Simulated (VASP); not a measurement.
Calculation: PBE GGA, VASP's PBE PAW potentials (set 64) (plane waves; VASP 6.6.1).

A VASP calculation is set up with these files.

### POSCAR
```
SiSe2
1
   -3.3720650000     4.7715450000     2.9649570000
    3.3720650000    -4.7715450000     2.9649570000
    3.3720650000     4.7715450000    -2.9649570000
Si Se
2 4
Direct
  0.7500000000   0.7500000000   0.0000000000
  0.2500000000   0.2500000000   0.0000000000
  0.3736400000   0.6892700000   0.0629100000
  0.6263600000   0.3107300000   0.9370900000
  0.1263600000   0.1892700000   0.3156300000
  0.8736400000   0.8107300000   0.6843700000
```

KPOINTS:
```
kpoints
0
G
 3 3 3
0 0 0
```

INCAR:
```
# general
SYSTEM  = SiSe2
PREC    = Accurate
ENCUT   = 300
LREAL   = .FALSE.
LASPH   = .TRUE.

# electronic loop
EDIFF   = 1E-6
NELM    = 100
ALGO    = Normal
LMAXMIX = 4

# smearing
ISMEAR  = 0
SIGMA   = 0.01

# functional
GGA     = PE

# ions
ISIF    = 2

# output
LWAVE   = .FALSE.
LCHARG  = .FALSE.
```

POTCAR, in this order: Si Se (PBE.64 set). Program: vasp_std.

Output

### OSZICAR
```
       N       E                     dE             d eps       ncg     rms          rms(c)
DAV:   1     0.133376968569E+03    0.13338E+03   -0.91199E+03   320   0.834E+02
DAV:   2    -0.165212344025E+02   -0.14990E+03   -0.14371E+03   444   0.176E+02
DAV:   3    -0.277662572880E+02   -0.11245E+02   -0.11165E+02   380   0.554E+01
DAV:   4    -0.280062245863E+02   -0.23997E+00   -0.23927E+00   432   0.866E+00
DAV:   5    -0.280096413746E+02   -0.34168E-02   -0.34161E-02   372   0.107E+00    0.962E+00
DAV:   6    -0.276284590771E+02    0.38118E+00   -0.48882E-01   384   0.322E+00    0.560E+00
DAV:   7    -0.275363179056E+02    0.92141E-01   -0.46770E-01   352   0.326E+00    0.885E-01
DAV:   8    -0.275377405515E+02   -0.14226E-02   -0.35824E-02   384   0.103E+00    0.356E-01
DAV:   9    -0.275383480718E+02   -0.60752E-03   -0.16468E-03   396   0.248E-01    0.147E-01
DAV:  10    -0.275384633537E+02   -0.11528E-03   -0.25852E-04   384   0.874E-02    0.598E-02
DAV:  11    -0.275385355411E+02   -0.72187E-04   -0.95713E-05   360   0.614E-02    0.194E-02
DAV:  12    -0.275385409863E+02   -0.54453E-05   -0.97905E-06   392   0.173E-02    0.118E-02
DAV:  13    -0.275385411416E+02   -0.15534E-06   -0.16644E-06   248   0.725E-03
   1 F= -.27538541E+02 E0= -.27538541E+02  d E =-.752285E-21
```

OUTCAR:
```
------------------------ aborting loop because EDIFF is reached ----------------------------------------
  FORCE on cell =-STRESS in cart. coord.  units (eV):
  Direction    XX          YY          ZZ          XY          YZ          ZX
  --------------------------------------------------------------------------------------
  Total        0.6604376      0.8511222      0.6331392     -0.0000000      0.0000000      0.0000000
  in kB        5.5450958      7.1461011      5.3158955     -0.0000000      0.0000000      0.0000000
  external PRESSURE =       6.0023641 kB  Pullay stress =       0.0000000 kB
  volume of cell :      190.82
      direct lattice vectors                 reciprocal lattice vectors
    -3.372065000  4.771545000  2.964957000     0.000000000  0.104787862  0.168636510
     3.372065000 -4.771545000  2.964957000     0.148277094  0.000000000  0.168636510
     3.372065000  4.771545000 -2.964957000     0.148277094  0.104787862  0.000000000
  FREE ENERGIE OF THE ION-ELECTRON SYSTEM (eV)
  ---------------------------------------------------
  free  energy   TOTEN  =       -27.5385411416 eV

  energy  without entropy=      -27.5385411416  energy(sigma->0) =      -27.53854114
```
(Selected blocks of OUTCAR.)

File OUTCAR:
```
 val. band max:        0.9174726208   @ k =  -0.3333   0.3333   0.3333

 cond. band min:       3.1346213673   @ k =  -0.3333  -0.3333   0.3333


 Fermi energy:         0.9813934327

 k-point     1 :       0.0000    0.0000    0.0000
  band No.  band energies     occupation
      1     -13.2949      2.00000
      2     -11.6339      2.00000
      3     -11.2658      2.00000
      4     -11.1115      2.00000
      5      -6.5898      2.00000
      6      -5.3092      2.00000
      7      -3.9158      2.00000
      8      -2.8178      2.00000
      9      -2.7636      2.00000
     10      -1.9761      2.00000
     11      -1.8423      2.00000
     12      -0.4837      2.00000
     13      -0.4620      2.00000
     14       0.1506      2.00000
     15       0.3880      2.00000
     16       0.5254      2.00000
     17       3.7915      0.00000
     18       4.1903      0.00000
     19       4.3099      0.00000
     20       5.9217      0.00000

 k-point     2 :       0.3333   -0.0000    0.0000
  band No.  band energies     occupation
      1     -12.9442      2.00000
      2     -12.1252      2.00000
      3     -11.2935      2.00000
      4     -11.2153      2.00000
      5      -6.0764      2.00000
      6      -5.3307      2.00000
      7      -3.4531      2.00000
      8      -3.1450      2.00000
      9      -2.9107      2.00000
     10      -1.9011      2.00000
     11      -1.1959      2.00000
     12      -1.0314      2.00000
     13      -0.2191      2.00000
     14      -0.0024      2.00000
     15       0.0969      2.00000
     16       0.3142      2.00000
     17       3.4512      0.00000
     18       4.1697      0.00000
     19       4.8516      0.00000
     20       5.3482      0.00000

 k-point     3 :      -0.0000    0.3333    0.0000
  band No.  band energies     occupation
      1     -12.9363      2.00000
      2     -12.1212      2.00000
      3     -11.3042      2.00000
      4     -11.2235      2.00000
      5      -6.0860      2.00000
...
```

The structure comes from a computed database's SiSe2 entry; how it stands against other phases isn't given here. The cell was not relaxed at this level. The k-mesh is coarse (spacing up to 0.47 per Å, 2π included), so the numbers may not be converged in it.
